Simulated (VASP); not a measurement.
Calculation: PBE GGA, VASP's PBE PAW potentials (set 64) (plane waves; VASP).

VASP ran on this input.

### POSCAR
```
Na32Cl31
1
   11.3688618036     0.0000000000     0.0000000000
    0.0000000000    11.3688618036    -0.0000000000
   -0.0000000000    -0.0000000000    11.3688618036
Na Cl
32 31
Direct
  0.5000000000   0.0000000000   0.0000000000
  0.7500000000   0.2500000000   0.0000000000
  0.7500000000   0.0000000000   0.2500000000
  0.0000000000   0.0000000000   0.0000000000
  0.2500000000   0.2500000000   0.0000000000
  0.4990040000   0.4985410000   0.0001170000
  0.7500000000   0.7500000000   0.0000000000
  0.2500000000   0.0000000000   0.2500000000
  0.4962400000   0.2458510000   0.2469190000
  0.7504130000   0.5041430000   0.2535220000
  0.5000000000   0.0000000000   0.5000000000
  0.7500000000   0.2500000000   0.5000000000
  0.7500000000   0.0000000000   0.7500000000
  0.0000000000   0.5000000000   0.0000000000
  0.2500000000   0.7500000000   0.0000000000
  0.0000000000   0.2500000000   0.2500000000
  0.2510430000   0.4979200000   0.2515500000
  0.5009380000   0.7516920000   0.2503580000
  0.0000000000   0.0000000000   0.5000000000
  0.2500000000   0.2500000000   0.5000000000
  0.5010760000   0.5041520000   0.5014680000
  0.7500000000   0.7500000000   0.5000000000
  0.2500000000   0.0000000000   0.7500000000
  0.5000000000   0.2500000000   0.7500000000
  0.7500000000   0.5000000000   0.7500000000
  0.0000000000   0.7500000000   0.2500000000
  0.0000000000   0.5000000000   0.5000000000
  0.2500000000   0.7500000000   0.5000000000
  0.0000000000   0.2500000000   0.7500000000
  0.2500000000   0.5000000000   0.7500000000
  0.5000000000   0.7500000000   0.7500000000
  0.0000000000   0.7500000000   0.7500000000
  0.7500000000   0.2500000000   0.2500000000
  0.0000000000   0.5000000000   0.2500000000
  0.0000000000   0.2500000000   0.5000000000
  0.2500000000   0.2500000000   0.2500000000
  0.7500000000   0.7500000000   0.2500000000
  0.0000000000   0.0000000000   0.2500000000
  0.5000000000   0.2500000000   0.5000000000
  0.7500000000   0.5000000000   0.5000000000
  0.0000000000   0.7500000000   0.5000000000
  0.7500000000   0.2500000000   0.7500000000
  0.0000000000   0.5000000000   0.7500000000
  0.0000000000   0.2500000000   0.0000000000
  0.2500000000   0.7500000000   0.2500000000
  0.5000000000   0.0000000000   0.2500000000
  0.2500000000   0.5000000000   0.5000000000
  0.5000000000   0.7500000000   0.5000000000
  0.7500000000   0.0000000000   0.5000000000
  0.2500000000   0.2500000000   0.7500000000
  0.5000000000   0.5000000000   0.7500000000
  0.7500000000   0.7500000000   0.7500000000
  0.0000000000   0.0000000000   0.7500000000
  0.5000000000   0.2500000000   0.0000000000
  0.7500000000   0.5000000000   0.0000000000
  0.0000000000   0.7500000000   0.0000000000
  0.2500000000   0.0000000000   0.5000000000
  0.2500000000   0.7500000000   0.7500000000
  0.5000000000   0.0000000000   0.7500000000
  0.2500000000   0.5000000000   0.0000000000
  0.5000000000   0.7500000000   0.0000000000
  0.7500000000   0.0000000000   0.0000000000
  0.2500000000   0.0000000000   0.0000000000
```

**INCAR**
```
SYSTEM=Na32Cl31
PREC=Normal
LORBIT=10
NUPDOWN=3
ENCUT=400   ! plane-wave cut-off (eV)
LWAVE=F
ISPIN=2   ! spin-polarised
LCHARG=F
EDIFFG=-0.03   ! ionic stop
SIGMA=0.05   ! width (eV)
LREAL=Auto   ! projection in real space or not
ALGO=Fast   ! Davidson, then RMM-DIIS
ISMEAR=0   ! Gaussian
NSW=60   ! most ionic steps
ISYM=0
ISIF=2   ! forces and stress, cell fixed
NELMIN=4
MAGMOM=63*0.0476
NELM=100
LASPH=T
EDIFF=1E-5   ! SCF stop (eV)
IBRION=2   ! conjugate gradients
GGA=PE   ! PBE
```

File KPOINTS:
```
Automatic mesh
0
Gamma
1 1 1
0 0 0
```

POTCAR, in this order: Na_pv Cl (PBE.64 set). Program: vasp_gam.

The run wrote:

File OSZICAR:
```
       N       E                     dE             d eps       ncg     rms          rms(c)
DAV:   1     0.588966534957E+04    0.58897E+04   -0.19904E+05  1188   0.154E+03
DAV:   2     0.814679836697E+03   -0.50750E+04   -0.49313E+04  1244   0.437E+02
DAV:   3    -0.118294948909E+03   -0.93297E+03   -0.91246E+03  1221   0.200E+02
DAV:   4    -0.207460698139E+03   -0.89166E+02   -0.88312E+02  1287   0.545E+01
DAV:   5    -0.210723668778E+03   -0.32630E+01   -0.32470E+01  1336   0.114E+01    0.144E+01
RMM:   6    -0.205466971651E+03    0.52567E+01   -0.10334E+01  1168   0.450E+00    0.935E+00
RMM:   7    -0.205039454654E+03    0.42752E+00   -0.64533E+00  1235   0.323E+00    0.731E+00
RMM:   8    -0.205250088460E+03   -0.21063E+00   -0.19064E+00  1406   0.208E+00    0.494E+00
RMM:   9    -0.205446539642E+03   -0.19645E+00   -0.13323E+00  1108   0.176E+00    0.286E+00
RMM:  10    -0.205333896050E+03    0.11264E+00   -0.14144E-01  1203   0.797E-01    0.150E+00
RMM:  11    -0.205317454140E+03    0.16442E-01   -0.77126E-02  1145   0.414E-01    0.762E-01
RMM:  12    -0.205318475126E+03   -0.10210E-02   -0.42153E-02  1488   0.305E-01    0.122E-01
RMM:  13    -0.205320125948E+03   -0.16508E-02   -0.55296E-03  1232   0.124E-01    0.117E-01
RMM:  14    -0.205320096719E+03    0.29229E-04   -0.63716E-04  1282   0.510E-02    0.663E-02
RMM:  15    -0.205320066825E+03    0.29894E-04   -0.12842E-04  1114   0.226E-02    0.347E-02
RMM:  16    -0.205320057184E+03    0.96413E-05   -0.60796E-05   944   0.132E-02
   1 F= -.20532006E+03 E0= -.20530079E+03  d E =-.205320E+03  mag=     3.0000
       N       E                     dE             d eps       ncg     rms          rms(c)
DAV:   1    -0.205322897865E+03   -0.28310E-02   -0.80969E-01  1208   0.115E+00    0.155E-01
RMM:   2    -0.205324170627E+03   -0.12728E-02   -0.13413E-02  1361   0.225E-01    0.425E-02
RMM:   3    -0.205324418502E+03   -0.24787E-03   -0.25856E-03  1249   0.998E-02    0.422E-02
RMM:   4    -0.205324494872E+03   -0.76370E-04   -0.89317E-04  1251   0.479E-02    0.326E-02
RMM:   5    -0.205324491280E+03    0.35920E-05   -0.17550E-05   654   0.107E-02
   2 F= -.20532449E+03 E0= -.20530522E+03  d E =-.443410E-02  mag=     3.0000
       N       E                     dE             d eps       ncg     rms          rms(c)
DAV:   1    -0.205320256398E+03    0.42385E-02   -0.72964E+00  1216   0.347E+00    0.455E-01
RMM:   2    -0.205331473538E+03   -0.11217E-01   -0.11941E-01  1333   0.674E-01    0.119E-01
RMM:   3    -0.205333900137E+03   -0.24266E-02   -0.25719E-02  1275   0.322E-01    0.141E-01
RMM:   4    -0.205334710164E+03   -0.81003E-03   -0.91353E-03  1463   0.147E-01    0.115E-01
RMM:   5    -0.205334650718E+03    0.59446E-04   -0.17373E-04   958   0.256E-02    0.939E-02
RMM:   6    -0.205334579463E+03    0.71254E-04   -0.52665E-04   919   0.327E-02    0.329E-02
RMM:   7    -0.205334598187E+03   -0.18724E-04   -0.16051E-04  1073   0.213E-02    0.270E-02
RMM:   8    -0.205334586299E+03    0.11888E-04   -0.11652E-05   624   0.819E-03    0.196E-02
RMM:   9    -0.205334591931E+03   -0.56319E-05   -0.14225E-04  1176   0.144E-02    0.169E-02
RMM:  10    -0.205334581245E+03    0.10686E-04   -0.23807E-05   751   0.792E-03    0.585E-03
RMM:  11    -0.205334580860E+03    0.38547E-06   -0.79186E-06   469   0.502E-03
   3 F= -.20533458E+03 E0= -.20531531E+03  d E =-.145237E-01  mag=     3.0000
       N       E                     dE             d eps       ncg     rms          rms(c)
DAV:   1    -0.205277381279E+03    0.57200E-01   -0.29360E+01  1176   0.697E+00    0.952E-01
RMM:   2    -0.205326884241E+03   -0.49503E-01   -0.52857E-01  1350   0.139E+00    0.259E-01
RMM:   3    -0.205340669744E+03   -0.13786E-01   -0.14829E-01  1310   0.679E-01    0.277E-01
RMM:   4    -0.205341383018E+03   -0.71327E-03   -0.11476E-02  1448   0.214E-01    0.218E-01
RMM:   5    -0.205341169351E+03    0.21367E-03   -0.11840E-03  1154   0.589E-02    0.173E-01
RMM:   6    -0.205340923589E+03    0.24576E-03   -0.15844E-03  1021   0.535E-02    0.662E-02
RMM:   7    -0.205340967050E+03   -0.43461E-04   -0.44651E-04  1171   0.362E-02    0.455E-02
RMM:   8    -0.205340932670E+03    0.34380E-04   -0.44768E-05   933   0.144E-02    0.283E-02
RMM:   9    -0.205340940076E+03   -0.74065E-05   -0.19228E-04  1108   0.187E-02    0.164E-02
RMM:  10    -0.205340926217E+03    0.13860E-04   -0.30844E-05   852   0.889E-03    0.796E-03
RMM:  11    -0.205340928016E+03   -0.17994E-05   -0.27462E-05   788   0.634E-03
   4 F= -.20534093E+03 E0= -.20532165E+03  d E =-.208708E-01  mag=     3.0000
       N       E                     dE             d eps       ncg     rms          rms(c)
DAV:   1    -0.205339889628E+03    0.10366E-02   -0.70923E-01  1256   0.106E+00    0.143E-01
RMM:   2    -0.205340887985E+03   -0.99836E-03   -0.10594E-02  1287   0.199E-01    0.223E-02
RMM:   3    -0.205341174191E+03   -0.28621E-03   -0.29233E-03  1366   0.984E-02    0.478E-02
RMM:   4    -0.205341194431E+03   -0.20240E-04   -0.29340E-04  1054   0.331E-02    0.346E-02
RMM:   5    -0.205341189575E+03    0.48562E-05   -0.26372E-05   674   0.115E-02
   5 F= -.20534119E+03 E0= -.20532191E+03  d E =-.211324E-01  mag=     3.0000
       N       E                     dE             d eps       ncg     rms          rms(c)
DAV:   1    -0.205340821063E+03    0.37337E-03   -0.61244E-01  1160   0.127E+00    0.259E-01
RMM:   2    -0.205342227741E+03   -0.14067E-02   -0.15515E-02  1332   0.287E-01    0.352E-02
RMM:   3    -0.205342534049E+03   -0.30631E-03   -0.33270E-03  1291   0.129E-01    0.967E-02
RMM:   4    -0.205342545953E+03   -0.11903E-04   -0.41769E-04  1341   0.485E-02    0.735E-02
RMM:   5    -0.205342524008E+03    0.21944E-04   -0.25659E-05   735   0.115E-02    0.590E-02
RMM:   6    -0.205342514683E+03    0.93257E-05   -0.33960E-04  1149   0.197E-02    0.164E-02
RMM:   7    -0.205342509862E+03    0.48207E-05   -0.10920E-05   630   0.894E-03
   6 F= -.20534251E+03 E0= -.20532323E+03  d E =-.132029E-02  mag=     3.0000
```

### OUTCAR
```
------------------------ aborting loop because EDIFF is reached ----------------------------------------
  FORCE on cell =-STRESS in cart. coord.  units (eV):
  Direction    XX          YY          ZZ          XY          YZ          ZX
  --------------------------------------------------------------------------------------
  Total        3.1822452      3.2215816      3.1930816      0.0137290      0.0127119      0.0064786
  in kB        3.4697107      3.5126004      3.4815259      0.0149692      0.0138602      0.0070639
  external PRESSURE =       3.4879457 kB  Pullay stress =       0.0000000 kB
  volume of cell :     1469.44
      direct lattice vectors                 reciprocal lattice vectors
    11.368861804  0.000000000  0.000000000     0.087959553  0.000000000  0.000000000
     0.000000000 11.368861804  0.000000000     0.000000000  0.087959553  0.000000000
     0.000000000  0.000000000 11.368861804     0.000000000  0.000000000  0.087959553
  FREE ENERGIE OF THE ION-ELECTRON SYSTEM (eV)
  ---------------------------------------------------
  free  energy   TOTEN  =      -205.3425098619 eV

  energy  without entropy=     -205.3039456457  energy(sigma->0) =     -205.32322775

 total charge

# of ion       s       p       d       tot
------------------------------------------
    1        0.045   5.976   0.000   6.021
    2        0.046   5.976   0.000   6.022
    3        0.045   5.976   0.000   6.021
    4        0.047   5.976   0.000   6.022
    5        0.046   5.976   0.000   6.022
    6        0.045   5.975   0.000   6.020
    7        0.046   5.976   0.000   6.022
    8        0.045   5.976   0.000   6.021
    9        0.045   5.975   0.000   6.021
   10        0.045   5.975   0.000   6.020
   11        0.045   5.976   0.000   6.021
   12        0.046   5.976   0.000   6.022
   13        0.047   5.976   0.000   6.022
   14        0.045   5.976   0.000   6.021
   15        0.046   5.976   0.000   6.022
   16        0.045   5.976   0.000   6.021
   17        0.045   5.975   0.000   6.020
   18        0.045   5.975   0.000   6.021
   19        0.047   5.976   0.000   6.022
   20        0.046   5.976   0.000   6.022
   21        0.045   5.975   0.000   6.020
   22        0.046   5.976   0.000   6.022
   23        0.047   5.976   0.000   6.022
   24        0.045   5.976   0.000   6.021
   25        0.045   5.976   0.000   6.021
   26        0.045   5.976   0.000   6.021
   27        0.045   5.976   0.000   6.021
   28        0.046   5.976   0.000   6.022
   29        0.047   5.976   0.000   6.022
   30        0.045   5.976   0.000   6.021
   31        0.045   5.976   0.000   6.021
   32        0.047   5.976   0.000   6.022
   33        1.592   3.565   0.000   5.157
   34        1.593   3.560   0.000   5.153
   35        1.594   3.562   0.000   5.156
   36        1.592   3.564   0.000   5.156
   37        1.592   3.564   0.000   5.156
   38        1.593   3.565   0.000   5.158
   39        1.592   3.565   0.000   5.157
   40        1.592   3.564   0.000   5.156
   41        1.594   3.563   0.000   5.156
   42        1.594   3.562   0.000   5.156
   43        1.593   3.565   0.000   5.157
   44        1.594   3.563   0.000   5.157
   45        1.592   3.565   0.000   5.157
   46        1.593   3.560   0.000   5.154
   47        1.592   3.565   0.000   5.157
   48        1.592   3.564   0.000   5.156
   49        1.594   3.563   0.000   5.157
   50        1.594   3.563   0.000   5.157
   51        1.593   3.560   0.000   5.153
   52        1.594   3.563   0.000   5.156
   53        1.595   3.561   0.000   5.156
   54        1.592   3.564   0.000   5.156
   55        1.592   3.565   0.000   5.157
   56        1.594   3.563   0.000   5.156
   57        1.594   3.563   0.000   5.156
   58        1.594   3.563   0.000   5.156
   59        1.593   3.565   0.000   5.158
   60        1.592   3.564   0.000   5.156
   61        1.592   3.565   0.000   5.157
   62        1.594   3.563   0.000   5.156
   63        1.594   3.563   0.000   5.156
--------------------------------------------------
tot         50.835 301.692   0.000 352.528

 magnetization (x)

# of ion       s       p       d       tot
------------------------------------------
    1        0.005   0.000   0.000   0.005
    2        0.006   0.000   0.000   0.006
    3        0.005   0.000   0.000   0.005
    4        0.007   0.000   0.000   0.007
    5        0.006   0.000   0.000   0.006
    6        0.009   0.005   0.000   0.014
    7        0.006   0.000   0.000   0.006
    8        0.005   0.000   0.000   0.005
    9        0.009   0.005   0.000   0.013
   10        0.009   0.005   0.000   0.014
   11        0.005   0.000   0.000   0.005
   12        0.006   0.000   0.000   0.006
   13        0.007   0.000   0.000   0.007
   14        0.005   0.000   0.000   0.005
   15        0.006   0.000   0.000   0.006
   16        0.005   0.000   0.000   0.005
   17        0.009   0.005   0.000   0.014
   18        0.009   0.005   0.000   0.014
...
```
(Selected blocks of OUTCAR.)

**CONTCAR**
```
Na32Cl31
   1.00000000000000
    11.3688618035999998    0.0000000000000000    0.0000000000000000
     0.0000000000000000   11.3688618035999998    0.0000000000000000
     0.0000000000000000    0.0000000000000000   11.3688618035999998
  Na              Cl
    32    31
Direct
     0.5000351884053604    0.9997063132611597    0.9995092422545406
     0.7501536221275735    0.2501593312535690    0.0001964715610983
     0.7503759170991839    0.0004375350672435    0.2500048773771008
     0.9999814768299430    0.9999780037909514    0.9996106963894407
     0.2496147403848198    0.2499012789144746    0.9996500459760803
     0.5000029411098362    0.4999286811907585    0.0027110095309748
     0.7500311664171023    0.7499579304841956    0.9998173875283254
     0.2494943389026773    0.9996005527310319    0.2500247378831810
     0.4996765357460622    0.2506834475491455    0.2498407662695700
     0.7475950536962271    0.5004656921977163    0.2504556883434401
     0.5000159435587269    0.0003889073456759    0.5003778416109875
     0.7497742390142312    0.2499382801820670    0.4998229323796592
     0.7504055235424749    0.0000562082005204    0.7500410433245374
     0.9998906759400374    0.4999976646277809    0.9999973858953786
     0.2499651053900888    0.7499493237331246    0.0000610908889899
     0.9995085264924728    0.2499253698034490    0.2499971281213235
     0.2530413999777948    0.4998928754786466    0.2503180527887912
     0.4998524722574708    0.7483572505618427    0.2498074994426640
     0.0000115171027029    0.0000511098550491    0.5004004881863794
     0.2501037166972609    0.2499532855562211    0.5002728463762290
     0.4999913813183450    0.5005431363882219    0.4981740688285122
     0.7503078183835569    0.7504596728575706    0.5003707059258735
     0.2495970307218004    0.9999709137722035    0.7500122067170260
     0.5000345692198989    0.2498540762319166    0.7495956707886408
     0.7502244196951282    0.4999491909689364    0.7503997228301770
     0.0003459867164749    0.7501560724262822    0.2499481648436800
     0.0001920965635593    0.4999550777727561    0.5002463884393424
     0.2497849249869880    0.7501413291962373    0.5000205507511303
     0.9999455664281641    0.2496217230076619    0.7499656539956776
     0.2497937089838065    0.4999973137523130    0.7500967632005928
     0.4999803615079965    0.7502586400473791    0.7503034498061113
     0.0000273732351728    0.7503721812862382    0.7500331984518231
     0.7487712344473102    0.2511008913308953    0.2500107586015228
     0.0002283615147340    0.5000752752413585    0.2501914241305112
     0.0000080309230154    0.2506031107243435    0.4994122318271276
     0.2498411217001654    0.2499959547533358    0.2499176487927969
     0.7496598831911485    0.7503982452624144    0.2501857956869822
     0.9999983819478230    0.9999981599589889    0.2500105987031317
     0.4998608450287104    0.2511102371966624    0.4989361641700710
     0.7496505077740774    0.5003639340300570    0.5002200170413916
     0.9999795551029251    0.7494009780042928    0.4994054958586338
     0.7494050830360925    0.2505970325526635    0.7500149286218067
     0.0000084761738391    0.5000067334638690    0.7500287611603290
     0.0000103336284361    0.2505551956982422    0.0005609066510585
     0.2506781219145047    0.7492345951521912    0.2500893482905863
     0.4999019131838124    0.9994286050376486    0.2499174554803331
     0.2507604364234939    0.5000803165895783    0.4998274254558922
     0.5001093868648698    0.7504126560650256    0.4996065275758667
     0.7494233321406644    0.0000141680103243    0.4994249828335674
     0.2505706437534031    0.2505725504989849    0.7500136213639199
     0.5000044434467760    0.5000850379994700    0.7502894246438514
     0.7494017260263516    0.7494157666160164    0.7499902979224610
     0.9999975954192248    0.9999928966520808    0.7499986676400313
     0.4998025502521499    0.2501374069400947    0.0000255690138669
     0.7492779335916468    0.5001053779018708    0.0011482639333979
     0.9999855676876522    0.7494216858383357    0.0005890252262446
     0.2506062140300920    0.0000165973643842    0.4993890268521948
     0.2506077898224761    0.7493968344670028    0.7499893192575675
     0.4999994725662350    0.9999995427877808    0.7500006613414482
     0.2503925658927781    0.4998271652378152    0.0008198248198389
     0.5000101931560522    0.7493178156992540    0.0005783545528233
     0.7493748970340385    0.0000090532419008    0.0006163695075210
     0.2506320638725625    0.0000168101907779    0.0006413263359464
```

File OUTCAR:
```
 val. band max:        4.3523742276   @ k =   0.0000   0.0000   0.0000

 cond. band min:       3.6063134580   @ k =   0.0000   0.0000   0.0000


 Fermi energy:         4.5910752403

 spin component 1

 k-point     1 :       0.0000    0.0000    0.0000
  band No.  band energies     occupation
      1     -21.8933      1.00000
      2     -21.8892      1.00000
      3     -21.8874      1.00000
      4     -21.8866      1.00000
      5     -21.8851      1.00000
      6     -21.8826      1.00000
      7     -21.8822      1.00000
      8     -21.8804      1.00000
      9     -21.8800      1.00000
     10     -21.8775      1.00000
     11     -21.8769      1.00000
     12     -21.8759      1.00000
     13     -21.8753      1.00000
     14     -21.8743      1.00000
     15     -21.8740      1.00000
     16     -21.8722      1.00000
     17     -21.8678      1.00000
     18     -21.8676      1.00000
     19     -21.8267      1.00000
     20     -21.8264      1.00000
     21     -21.8263      1.00000
     22     -21.8261      1.00000
     23     -21.8231      1.00000
     24     -21.8228      1.00000
     25     -21.8226      1.00000
     26     -21.8217      1.00000
     27     -21.8214      1.00000
     28     -21.8211      1.00000
     29     -21.8209      1.00000
     30     -21.8206      1.00000
     31     -21.8202      1.00000
     32     -21.8196      1.00000
     33     -21.8193      1.00000
     34     -21.8185      1.00000
     35     -21.8181      1.00000
     36     -21.8181      1.00000
     37     -21.8170      1.00000
     38     -21.8168      1.00000
     39     -21.8166      1.00000
     40     -21.8158      1.00000
     41     -21.8151      1.00000
     42     -21.8150      1.00000
     43     -21.8149      1.00000
     44     -21.8146      1.00000
     45     -21.8142      1.00000
     46     -21.8138      1.00000
     47     -21.8135      1.00000
     48     -21.8130      1.00000
     49     -21.8126      1.00000
...
```

The supercell is sampled at Γ alone, which is coarse: total energies, pressure and levels can be off, energies of defects by several tenths of an eV.

The cell is a supercell with a defect, built from NaCl (rock salt): vac_Cl, a neutral chlorine vacancy. NUPDOWN=3 holds it in an excited state with three unpaired electrons; the ground state (the F centre) has one, so the energy, levels and relaxed positions here aren't those of the ground state.
